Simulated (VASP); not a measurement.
# Si (a cell with a defect) in VASP: single point with PBE+D3(BJ)

Aim: the single point of Si (a cell with a defect) with PBE+D3(BJ).

Everything below comes from runs of VASP 6.6.1. Logs are shortened: lines on timing, memory, paths and dates and some standing lists are left out, and cuts for length are marked.

## Step 1: Starting point

The cell holds a defect, 17 atoms: a = 7.679 Å, b = 7.679 Å, c = 7.679 Å, α = 60.00°, β = 60.00°, γ = 60.00°.

The cell was built by a generator and needn't be a form met in nature.

## Step 2: Single point, PBE+D3(BJ)

Input file INCAR:

```
  ALGO = Normal
  EDIFF = 1E-6
  ENCUT = 520
  GGA = PE
  ISIF = 2
  ISMEAR = 0
  IVDW = 12
  LASPH = True
  LCHARG = False
  LREAL = Auto
  LWAVE = False
  NBANDS = 48
  NELM = 100
  PREC = Accurate
  SIGMA = 0.05
```

Input file KPOINTS:

```
k-points
0
Gamma
  2 2 2
```

Input file POSCAR:

```
Si
1.0
    0.0000000000      5.4300000000      5.4300000000
    5.4300000000      0.0000000000      5.4300000000
    5.4300000000      5.4300000000      0.0000000000
Si
17
Direct
   -0.0012020258      0.0005786372      0.0003489871
    0.1279591160      0.1223034991      0.1217685083
    0.0018801105     -0.0055281768      0.5018572744
    0.1279860037      0.1223972376      0.6279915285
    0.0022499079      0.5023883978     -0.0066773481
    0.1281660221      0.6281313996      0.1219689687
    0.0023506446      0.5025497238      0.5022644567
    0.1250385820      0.6258927256      0.6247709945
    0.5003274401      0.0004379374      0.0003012891
    0.6249981584      0.1248852670      0.1250307551
    0.5003658379      0.0005212707      0.4988476059
    0.6218314917      0.1222344383      0.6279648250
    0.5005454880      0.4986331492      0.0004709024
    0.6220579190      0.6279864641      0.1219262431
    0.4935974217      0.5022828729      0.5021220994
    0.6220933702      0.6280703499      0.6281099448
    0.8750519337      0.3758734807      0.3747841621
```

Potentials or basis: VASP PAW PBE potentials, release 64 (Si).

The run is started by

```console
$ cat potpaw_PBE.64/Si/POTCAR > POTCAR
$ mpirun -np 1 vasp_std > vasp.out
```

OUTCAR:

```text
EDIFF = 1E-6
   ENCUT = 520
   GGA = PE
   ISIF = 2
   ISMEAR = 0
   IVDW = 12
   LASPH = True
   LREAL = Auto
   NELM = 100
   PREC = Accurate
 IVDW          = 12

 ion  position               nearest neighbor table
   1  0.999  0.001  0.000-   2 2.33   4 2.33   6 2.34  10 2.34
   2  0.128  0.122  0.122-   1 2.33   9 2.33   5 2.38   3 2.38  17 2.75
   3  0.002  0.994  0.502-   8 2.31  12 2.38   2 2.38   4 2.38  17 2.39
   4  0.128  0.122  0.628-   1 2.33  11 2.34   7 2.38   3 2.38  17 2.75
   5  0.002  0.502  0.993-   8 2.31   2 2.38  14 2.38   6 2.38  17 2.39
   6  0.128  0.628  0.122-  13 2.34   1 2.34   7 2.38   5 2.38  17 2.74
   7  0.002  0.503  0.502-   8 2.31   4 2.38  16 2.38   6 2.38  17 2.39
   8  0.125  0.626  0.625-   7 2.31   5 2.31  15 2.31   3 2.31
   9  0.500  0.000  0.000-  12 2.33   2 2.33  14 2.34  10 2.34
  10  0.625  0.125  0.125-  13 2.34   1 2.34  11 2.34   9 2.34
  11  0.500  0.001  0.499-  12 2.33   4 2.34  16 2.34  10 2.34
  12  0.622  0.122  0.628-  11 2.33   9 2.33   3 2.38  15 2.38  17 2.75
  13  0.501  0.499  0.000-  14 2.33  16 2.33   6 2.34  10 2.34
  14  0.622  0.628  0.122-  13 2.33   9 2.34   5 2.38  15 2.38  17 2.75
  15  0.494  0.502  0.502-   8 2.31  12 2.38  14 2.38  16 2.38  17 2.39
  16  0.622  0.628  0.628-  13 2.33  11 2.34   7 2.38  15 2.38  17 2.74
  17  0.875  0.376  0.375-   3 2.39  15 2.39   7 2.39   5 2.39   6 2.74  16 2.74  14 2.75   4 2.75
                             2 2.75  12 2.75

  LATTYP: Found a face centered cubic cell.
 ALAT       =    10.8600000000

  Lattice vectors:

 A1 = (   0.0000000000,   5.4300000000,   5.4300000000)
 A2 = (   5.4300000000,   0.0000000000,   5.4300000000)
 A3 = (   5.4300000000,   5.4300000000,   0.0000000000)

Analysis of symmetry for initial positions (statically):
=====================================================================
 Subroutine PRICEL returns:
 Original cell was already a primitive cell.

 Routine SETGRP: Setting up the symmetry group for a
 face centered cubic supercell.

 Subroutine GETGRP returns: Found  1 space group operations
 (whereof  1 operations were pure point group operations)
 out of a pool of 48 trial point group operations.

The static configuration has the point symmetry C_1 .

Analysis of symmetry for dynamics (positions and initial velocities):
=====================================================================
 Subroutine PRICEL returns:
 Original cell was already a primitive cell.

 Routine SETGRP: Setting up the symmetry group for a
 face centered cubic supercell.

 Subroutine GETGRP returns: Found  1 space group operations
 (whereof  1 operations were pure point group operations)
 out of a pool of 48 trial point group operations.

The dynamic configuration has the point symmetry C_1 .

 Subroutine INISYM returns: Found  1 space group operations
 (whereof  1 operations are pure point group operations),
 and found     1 'primitive' translations

----------------------------------------------------------------------------------------

                                     Primitive cell

  volume of cell :     320.2060

  direct lattice vectors                    reciprocal lattice vectors
     0.000000000  5.430000000  5.430000000    -0.092081031  0.092081031  0.092081031
     5.430000000  0.000000000  5.430000000     0.092081031 -0.092081031  0.092081031
     5.430000000  5.430000000  0.000000000     0.092081031  0.092081031 -0.092081031

  length of vectors
     7.679179644  7.679179644  7.679179644     0.159489025  0.159489025  0.159489025

  position of ions in fractional coordinates (direct lattice)
     0.998797974  0.000578637  0.000348987
     0.127959116  0.122303499  0.121768508
     0.001880110  0.994471823  0.501857274
     0.127986004  0.122397238  0.627991528
     0.002249908  0.502388398  0.993322652
     0.128166022  0.628131400  0.121968969
[... 9 lines left out ...]
     0.622093370  0.628070350  0.628109945
     0.875051934  0.375873481  0.374784162

  ion indices of the primitive-cell ions
   primitive index   ion index
                 1           1
                 2           2
                 3           3
                 4           4
                 5           5
                 6           6
[... 9 lines left out ...]
                16          16
                17          17

----------------------------------------------------------------------------------------

 KPOINTS: k-points

Automatic generation of k-mesh.
 Grid dimensions read from file:
 generate k-points for:    2    2    2

 Generating k-lattice:

  Cartesian coordinates                     Fractional coordinates (reciprocal lattice)
    -0.046040516  0.046040516  0.046040516     0.500000000  0.000000000  0.000000000
     0.046040516 -0.046040516  0.046040516     0.000000000  0.500000000  0.000000000
     0.046040516  0.046040516 -0.046040516     0.000000000  0.000000000  0.500000000

  Length of vectors
     0.079744512  0.079744512  0.079744512

  Shift w.r.t. Gamma in fractional coordinates (k-lattice)
     0.000000000  0.000000000  0.000000000

 Subroutine IBZKPT returns following result:
 ===========================================

 Found      8 irreducible k-points:

 Following reciprocal coordinates:
            Coordinates               Weight
  0.000000  0.000000  0.000000      1.000000
  0.500000  0.000000  0.000000      1.000000
  0.000000  0.500000  0.000000      1.000000
  0.000000  0.000000  0.500000      1.000000
  0.500000  0.500000  0.500000      1.000000
  0.500000  0.500000  0.000000      1.000000
  0.000000  0.500000  0.500000      1.000000
  0.500000  0.000000  0.500000      1.000000
   k-points           NKPTS =      8   k-points in BZ     NKDIM =      8   number of bands    NBANDS=     48
   number of dos      NEDOS =    301   number of ions     NIONS =     17
   total plane-waves  NPLWV = 216000
   dimension x,y,z NGX =    60 NGY =   60 NGZ =   60
   dimension x,y,z NGXF=   120 NGYF=  120 NGZF=  120
   ions per type =              17
   NGX,Y,Z   is equivalent  to a cutoff of  12.99, 12.99, 12.99 a.u.
   NGXF,Y,Z  is equivalent  to a cutoff of  25.98, 25.98, 25.98 a.u.
 SYSTEM =  unknown system
   PREC   = accura    normal or accurate (medium, high low for compatibility)
   ISTART =      0    job   : 0-new  1-cont  2-samecut
   ICHARG =      2    charge: 1-file 2-atom 10-const
   ISPIN  =      1    spin polarized calculation?
   LNONCOLLINEAR =      F non collinear calculations
   LSORBIT =      F    spin-orbit coupling
   LASPH  =      T    aspherical Exc in radial PAW
   ENCUT  =  520.0 eV  38.22 Ry    6.18 a.u.  14.28 14.28 14.28*2*pi/ulx,y,z
   NELM   =    100;   NELMIN=  2; NELMDL= -5     # of ELM steps
   EDIFF  = 0.1E-05   stopping-criterion for ELM
   LREAL  =      T    real-space projection
   EDIFFG = 0.1E-04   stopping-criterion for IOM
   NSW    =      0    number of steps for IOM
   IBRION =     -1    ionic relax: 0-MD 1-quasi-New 2-CG
   NFREE  =      0    steps in history (QN), initial steepest desc. (CG)
   ISIF   =      2    stress and relaxation
   ISYM   =      2    0-nonsym 1-usesym 2-fastsym
   POTIM  = 0.5000    time-step for ionic-motion
   TEBEG  =    0.0;   TEEND  =   0.0 temperature during run
   PSTRESS=    0.0 pullay stress
   NELECT =      68.0000    total number of electrons
   NUPDOWN=      -1.0000    fix difference up-down
   EMIN   =  10.00;   EMAX   =-10.00  energy-range for DOS
   EFERMI =   0.00;   METHOD = LEGACY
   ISMEAR =     0;   SIGMA  =   0.05  broadening in eV -4-tet -1-fermi 0-gaus
   EFERMI_NEDOS =   21; number of points for ismear=-14 and -15
   IALGO  =     38    algorithm
   IMIX   =      4    mixing-type and parameters
     AMIX     =   0.40;   BMIX     =  1.00
     AMIX_MAG =   1.60;   BMIX_MAG =  1.00
  volume/ion in A,a.u.               =      18.84       127.11
  Fermi-wavevector in a.u.,A,eV,Ry     =   0.976715  1.845724 12.979587  0.953973
  Thomas-Fermi vector in A             =   2.107356
   LORBIT       =      0    0 simple, 1 ext, 2 COOP (PROOUT), +10 PAW based schemes
   GGA     = PE    functional components
   LHFCALC =     F    Hartree Fock is set to
   AEXX    =    0.0000 exact exchange contribution
   IVDW    =    12    specifies the selected vdW correction
   LEPSILON=     F    determine dielectric tensor
   LRPA    =     F    only Hartree local field effects (RPA)
 non-spin polarized calculation
 Gauss-broadening in eV      SIGMA  =   0.05
  energy-cutoff  :      520.00
  volume of cell :      320.21
 maximum number of plane-waves:      8646
 NGX is ok and might be reduce to    60
   NGX = 29   NGY = 29   NGZ = 29

 number of electron      68.0000001 magnetization

 Free energy of the ion-electron system (eV)
  ---------------------------------------------------
  ext. energy  EPLUGINS =         0.00000000
  ---------------------------------------------------
  free energy    TOTEN  =       -87.99597631 eV

  energy without entropy =      -87.98604206  energy(sigma->0) =      -87.99100918

 E-fermi :   6.9098     XC(G=0):  -9.6743

 val. band max:        6.6760538264   @ k =   0.0000   0.0000   0.0000
 cond. band min:       6.9253502134   @ k =   0.5000   0.5000   0.0000
 fundamental gap:      0.2492963870
 Fermi energy:         6.9097591057

 k-point     1 :       0.0000    0.0000    0.0000
  band No.  band energies     occupation
      1      -6.3190      2.00000
      2      -3.7717      2.00000
      3      -3.6291      2.00000
      4      -3.6284      2.00000
      5      -3.6278      2.00000
      6      -2.8087      2.00000
[... 38 lines left out ...]
     45       8.1211      0.00000
     46       9.0628      0.00000

 k-point     2 :       0.5000    0.0000    0.0000
  band No.  band energies     occupation
      1      -5.9175      2.00000
      2      -4.9549      2.00000
      3      -3.5709      2.00000
      4      -3.4286      2.00000
      5      -3.4259      2.00000
      6      -2.9551      2.00000
[... 286 lines left out ...]
 k-point     8 :       0.5000    0.0000    0.5000
  band No.  band energies     occupation
      1      -5.7841      2.00000
      2      -4.7240      2.00000
      3      -3.9895      2.00000
      4      -3.8780      2.00000
      5      -3.8779      2.00000
      6      -3.6270      2.00000
[... 38 lines left out ...]
     45      10.1235      0.00000
     46      10.1242      0.00000
 [bands above 46 left out]

------------------------ aborting loop because EDIFF is reached ----------------------------------------

 Edisp (eV)   -5.64337

 E8    (eV) :    -2.3346

  FORCE on cell =-STRESS in cart. coord.  units (eV):
  Direction    XX          YY          ZZ          XY          YZ          ZX
  --------------------------------------------------------------------------------------
  -------------------------------------------------------------------------------------
  Total       4.77717     4.77878     4.77358    -0.00109     0.00027    -0.00076
  in kB      23.90297    23.91102    23.88498    -0.00547     0.00136    -0.00381
  external pressure =       23.90 kB  Pullay stress =        0.00 kB

 VOLUME and BASIS-vectors are now :
 -----------------------------------------------------------------------------
  energy-cutoff  :      520.00
  volume of cell :      320.21
      direct lattice vectors                 reciprocal lattice vectors
     0.000000000  5.430000000  5.430000000    -0.092081031  0.092081031  0.092081031
     5.430000000  0.000000000  5.430000000     0.092081031 -0.092081031  0.092081031
     5.430000000  5.430000000  0.000000000     0.092081031  0.092081031 -0.092081031

 POSITION                                       TOTAL-FORCE (eV/Angst)
 -----------------------------------------------------------------------------------
      0.00504      5.42537      5.42661         0.005466     -0.007831     -0.013207
      1.32531      1.35602      1.35893         0.013879      0.003552      0.001385
      8.12507      2.73529      5.41019        -0.004999      0.008087     -0.003908
      4.07461      4.10496      1.35958        -0.002823     -0.011549     -0.001059
      8.12171      5.40596      2.74019         0.004839      0.001559      0.001769
      4.07304      1.35823      4.10669         0.001890     -0.003332     -0.009452
[... 9 lines left out ...]
      6.82106      6.78860      6.78839        -0.009371     -0.004364      0.002527
      4.07607      6.78661      6.79253        -0.000714     -0.000710     -0.000967
 -----------------------------------------------------------------------------------
    total drift:                               -0.005265      0.000105     -0.007081

  FREE ENERGIE OF THE ION-ELECTRON SYSTEM (eV)
  ---------------------------------------------------
  free  energy   TOTEN  =       -93.6393438687 eV

  energy  without entropy=      -93.6294096121  energy(sigma->0) =      -93.63437674
```

It took 4.1 min on 1 thread of Intel Xeon 6975P-C, shared host; peak memory 0.47 GiB.

Results:

- Free energy: -93.6393 eV
- Pressure: 2.4 GPa
- Largest force: 0.019 eV/Å
- Band gap on the k mesh: none (metal or under the smearing width)
- Dispersion energy per atom: -0.332 eV

Forces in eV/Å, atoms in the order of the input:
```
Si   0.005 -0.008 -0.013
Si   0.014  0.004  0.001
Si  -0.005  0.008 -0.004
Si  -0.003 -0.012 -0.001
Si   0.005  0.002  0.002
Si   0.002 -0.003 -0.009
Si  -0.004 -0.007 -0.002
Si  -0.002  0.001 -0.003
Si   0.009  0.014  0.008
Si   0.000  0.000  0.000
Si  -0.014 -0.009  0.005
Si   0.001  0.002  0.016
Si  -0.008  0.005 -0.008
Si   0.006  0.010  0.005
Si   0.003 -0.001  0.003
Si  -0.009 -0.004  0.003
Si  -0.001 -0.001 -0.001
```

Caveat: the k mesh is coarse (spacing up to 0.50 Å⁻¹), so the values aren't converged.
